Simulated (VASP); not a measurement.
# Ta2Cr3Si (P4/mmm) in VASP: single point with PBE

Aim: the single point of Ta2Cr3Si with PBE.

Program: VASP 6.6.1. These are calculated values, not measurements. Logs are shortened: lines on timing, memory, paths and dates and some standing lists are left out, and cuts for length are marked.

## 1. The cell of the first run

Symmetry: P4/mmm, No. 123, tetragonal system. The conventional cell has a = 3.367 Å, b = 3.367 Å, c = 7.751 Å, α = 90.00°, β = 90.00°, γ = 90.00°. Ta (site symmetry mmm) has 2 Cr at 1.68 Å and 2 Si at 1.68 Å within 2.2 Å. Cr (site symmetry 4/mmm) has 4 Ta at 1.68 Å within 2.2 Å. Within 3.6 Å of Cr (site symmetry 4mm) lie 9 Cr at 2.54 to 3.53 Å and 1 Si at 2.61 Å and 4 Ta at 3.10 Å. Si (site symmetry 4/mmm) has 4 Ta at 1.68 Å within 2.2 Å.

The cell was generated, and may not be a known phase.

## 2. Single point, PBE, collinear spin, ferromagnetic start

Contents of INCAR:

```
SYSTEM = Ta2Cr3Si
PREC     = Accurate       ! precision mode
ENCUT    = 500            ! plane-wave cutoff, eV
EDIFF    = 1E-6           ! SCF threshold, eV
ISMEAR   = 0              ! smearing method
SIGMA    = 0.1            ! smearing width, eV
LREAL    = .FALSE.        ! projectors in reciprocal space
LASPH    = .TRUE.         ! aspherical terms in the spheres
NELM     = 200            ! most SCF steps
ALGO     = Normal         ! electronic algorithm
ISIF     = 2              ! what is computed and relaxed
LWAVE    = .FALSE.        ! write WAVECAR
LCHARG   = .FALSE.        ! write CHGCAR
ISPIN    = 2              ! spin polarisation
MAGMOM   = 0 0 3 3 3 0    ! initial moments
LORBIT   = 11             ! projections on sites
LMAXMIX  = 4              ! l up to which the mixer works
GGA      = PE             ! functional
NBANDS   = 44             ! bands
GGA_COMPAT= .FALSE.
```

Contents of KPOINTS:

```
regular mesh
0
G
  6 6 2
  0 0 0
```

Contents of POSCAR:

```
Ta2Cr3Si
1.0
    3.3672037400      0.0000000000      0.0000000000
    0.0000000000      3.3672037400      0.0000000000
    0.0000000000      0.0000000000      7.7505144800
Ta Cr Si
2 3 1
Direct
    0.0000000000      0.5000000000      0.0000000000
    0.5000000000      0.0000000000      0.0000000000
    0.0000000000      0.0000000000      0.0000000000
    0.5000000000      0.5000000000      0.6638136000
    0.5000000000      0.5000000000      0.3361864000
    0.5000000000      0.5000000000      0.0000000000
```

Potentials or basis: VASP PAW PBE potentials, release 64 (Ta_pv, Cr_pv, Si).

Launch:

```
$ cat potpaw_PBE.64/Ta_pv/POTCAR potpaw_PBE.64/Cr_pv/POTCAR potpaw_PBE.64/Si/POTCAR > POTCAR
$ mpirun -np 1 vasp_std > vasp.out
```

OUTCAR:

```text
SYSTEM = Ta2Cr3Si
   PREC = Accurate
   ENCUT = 500
   EDIFF = 1E-6
   ISMEAR = 0
   LREAL = .FALSE.
   LASPH = .TRUE.
   NELM = 200
   ISIF = 2
   ISPIN = 2
   LORBIT = 11
   GGA = PE

 ion  position               nearest neighbor table
   1  0.000  0.500  0.000-   3 1.68   6 1.68   3 1.68   6 1.68   2 2.38   2 2.38   2 2.38   2 2.38
                             4 3.10   5 3.10   4 3.10   5 3.10
   2  0.500  0.000  0.000-   3 1.68   6 1.68   6 1.68   3 1.68   1 2.38   1 2.38   1 2.38   1 2.38
                             4 3.10   5 3.10   4 3.10   5 3.10
   3  0.000  0.000  0.000-   1 1.68   2 1.68   1 1.68   2 1.68   6 2.38   6 2.38   6 2.38   6 2.38

   4  0.500  0.500  0.664-   5 2.54   6 2.61   1 3.10   2 3.10   2 3.10   1 3.10
   5  0.500  0.500  0.336-   4 2.54   6 2.61   1 3.10   2 3.10   2 3.10   1 3.10
   6  0.500  0.500  0.000-   1 1.68   2 1.68   2 1.68   1 1.68   3 2.38   3 2.38   3 2.38   3 2.38
                             5 2.61   4 2.61

 -----------------------------------------------------------------------------
|                                                                             |
|           W    W    AA    RRRRR   N    N  II  N    N   GGGG   !!!           |
|           W    W   A  A   R    R  NN   N  II  NN   N  G    G  !!!           |
|           W    W  A    A  R    R  N N  N  II  N N  N  G       !!!           |
|           W WW W  AAAAAA  RRRRR   N  N N  II  N  N N  G  GGG   !            |
|           WW  WW  A    A  R   R   N   NN  II  N   NN  G    G                |
|           W    W  A    A  R    R  N    N  II  N    N   GGGG   !!!           |
|                                                                             |
|     The distance between some ions is very small. Please check the          |
|     nearest-neighbor list in the OUTCAR file.                               |
|     I HOPE YOU KNOW WHAT YOU ARE DOING!                                     |
|                                                                             |
 -----------------------------------------------------------------------------

  LATTYP: Found a simple tetragonal cell.
 ALAT       =     3.3672037400
 C/A-ratio  =     2.3017658207

  Lattice vectors:

 A1 = (   3.3672037400,   0.0000000000,   0.0000000000)
 A2 = (   0.0000000000,   3.3672037400,   0.0000000000)
 A3 = (   0.0000000000,   0.0000000000,   7.7505144800)

Analysis of symmetry for initial positions (statically):
=====================================================================
 Subroutine PRICEL returns:
 Original cell was already a primitive cell.

 Routine SETGRP: Setting up the symmetry group for a
 simple tetragonal supercell.

 Subroutine GETGRP returns: Found 16 space group operations
 (whereof 16 operations were pure point group operations)
 out of a pool of 16 trial point group operations.

The static configuration has the point symmetry D_4h.

[... 174 lines left out ...]
  free energy    TOTEN  =        20.61761850 eV

  energy without entropy =       20.64773898  energy(sigma->0) =       20.63267874

 E-fermi :   7.5274     XC(G=0): -11.4838

 val. band max:        7.5265691727   @ k =   0.1667   0.1667   0.0000
 cond. band min:       7.5325917005   @ k =   0.1667   0.0000   0.0000
 fundamental gap:      0.0060225278
 Fermi energy:         7.5273533502

 spin component 1

 k-point     1 :       0.0000    0.0000    0.0000
  band No.  band energies     occupation
      1     -41.9665      1.00000
      2     -41.9665      1.00000
      3     -36.6824      1.00000
      4     -36.4491      1.00000
      5     -36.4491      1.00000
      6     -36.4434      1.00000
[... 909 lines left out ...]
     42      11.0031      0.00000
     43      11.8001      0.00000
 Fermi energy:         7.5273533502

 spin component 2

 k-point     1 :       0.0000    0.0000    0.0000
  band No.  band energies     occupation
      1     -41.9068      1.00000
      2     -41.9068      1.00000
      3     -35.8395      1.00000
      4     -33.2897      1.00000
      5     -33.0408      1.00000
      6     -32.7510      1.00000
[... 909 lines left out ...]
     42      11.7322      0.00000
     43      11.9888      0.00000
 [bands above 43 left out]

------------------------ aborting loop because EDIFF is reached ----------------------------------------

  FORCE on cell =-STRESS in cart. coord.  units (eV):
  Direction    XX          YY          ZZ          XY          YZ          ZX
  --------------------------------------------------------------------------------------
  -------------------------------------------------------------------------------------
  Total      241.9023306    241.9023306     -0.5850344      0.0000000     -0.0000000      0.0000000
  in kB     4410.4338515   4410.4338515    -10.6665186      0.0000000     -0.0000000      0.0000000
  external PRESSURE =    2936.7337281 kB  Pullay stress =       0.0000000 kB

 VOLUME and BASIS-vectors are now :
 -----------------------------------------------------------------------------
  energy-cutoff  :      500.00
  volume of cell :       87.88
      direct lattice vectors                 reciprocal lattice vectors
     3.367203740  0.000000000  0.000000000     0.296982326  0.000000000  0.000000000
     0.000000000  3.367203740  0.000000000     0.000000000  0.296982326  0.000000000
     0.000000000  0.000000000  7.750514480     0.000000000  0.000000000  0.129023693

 POSITION                                       TOTAL-FORCE (eV/Angst)
 -----------------------------------------------------------------------------------
      0.00000      1.68360      0.00000         0.000000      0.000000      0.000000
      1.68360      0.00000      0.00000         0.000000      0.000000      0.000000
      0.00000      0.00000      0.00000         0.000000      0.000000      0.000000
      1.68360      1.68360      5.14490         0.000000      0.000000      1.279960
      1.68360      1.68360      2.60562        -0.000000      0.000000     -1.279960
      1.68360      1.68360      0.00000         0.000000      0.000000      0.000000
 -----------------------------------------------------------------------------------
    total drift:                                0.000000     -0.000000     -0.000000

  FREE ENERGIE OF THE ION-ELECTRON SYSTEM (eV)
  ---------------------------------------------------
  free  energy   TOTEN  =        20.6176185030 eV

  energy  without entropy=       20.6477389769  energy(sigma->0) =       20.63267874

 total charge

# of ion       s       p       d       tot
------------------------------------------
    1        0.568   6.469   4.934  11.971
    2        0.568   6.469   4.934  11.971
    3        0.718   7.018   7.155  14.891
    4        0.264   6.135   4.087  10.486
    5        0.264   6.135   4.087  10.486
    6        1.101   1.883   0.000   2.984
--------------------------------------------------
tot          3.482  34.109  25.197  62.788

 magnetization (x)

# of ion       s       p       d       tot
------------------------------------------
    1       -0.011  -0.009  -0.086  -0.107
    2       -0.011  -0.009  -0.086  -0.107
    3        0.044   0.005   0.090   0.138
    4        0.057   0.047   3.536   3.640
    5        0.057   0.047   3.536   3.640
    6       -0.008  -0.017   0.000  -0.025
--------------------------------------------------
tot          0.127   0.063   6.989   7.179
```

It took 9.9 min on 1 thread of Oxide Virtual Turin-like, shared host; peak memory 0.28 GiB.

What came out:

```yaml
Free_energy: 20.6176 eV
Pressure: 293.7 GPa
Largest_force: 1.280 eV/Å
Net_moment: 7.90 μB per cell
Site_moments: Ta -0.11; Cr +0.14, +3.64 (each value once); Si -0.03 μB
```

Forces on the atoms (eV/Å):
```
Ta   0.000  0.000  0.000
Ta   0.000  0.000  0.000
Cr   0.000  0.000  0.000
Cr   0.000  0.000  1.280
Cr   0.000  0.000 -1.280
Si   0.000  0.000  0.000
```

Stress tensor (GPa, compression positive):
```
441.04   0.00   0.00
  0.00 441.04   0.00
  0.00   0.00  -1.07
```

Caveat: the k points lie up to 0.41 Å⁻¹ apart; atoms lie so close that the PAW spheres overlap strongly, which falsifies energies and pressures; spin-orbit coupling is left out, which moves the levels of the heavy elements; forces of over 1 eV/Å act on the atoms, so gaps and moduli don't describe the material at rest.
